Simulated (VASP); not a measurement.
SrSnO3 (space group Pm-3m): computed properties

Method: PBEsol GGA, VASP's PBE PAW potentials (set 64) (plane waves; VASP).

| Item | Result |
|---|---|
| space group | Pm-3m (221) |
| cell | a = b = c = 4.064 Å, α = β = γ = 90.00° |
| volume per atom | 13.43 Å^3/atom |
| band gap (over mesh and band path) | 1.30 eV |
| smallest direct gap (over mesh and band path) | 2.15 eV |
| band-edge character without spin-orbit coupling | indirect, R to Γ |
| band gap with spin-orbit coupling | 1.30 eV |
| density | 6.29 g/cm³ |
| optical Γ-point spectrum | 60 (×3), 146 (×3), 216 (×3), 690 (×3) cm⁻¹ |

```yaml
crystal:
  lattice:
    - [4.06420, 0.00000, 0.00000]
    - [0.00000, 4.06420, 0.00000]
    - [0.00000, 0.00000, 4.06420]
  atoms:
    - { symbol: Sr, position: [0.50000, 0.50000, 0.50000] }
    - { symbol: Sn, position: [0.00000, 0.00000, 0.00000] }
    - { symbol: O, position: [0.50000, 0.00000, 0.00000] }
    - { symbol: O, position: [0.00000, 0.50000, 0.00000] }
    - { symbol: O, position: [0.00000, 0.00000, 0.50000] }
```

Unless said otherwise, spin-orbit coupling is left out, though it shifts the bands of the heavy elements here.

The structure comes from a computed database's SrSnO3 entry (Pm-3m); how it stands against other phases isn't given here. It was relaxed first. Symmetry was kept, so distortions that lower it aren't found.
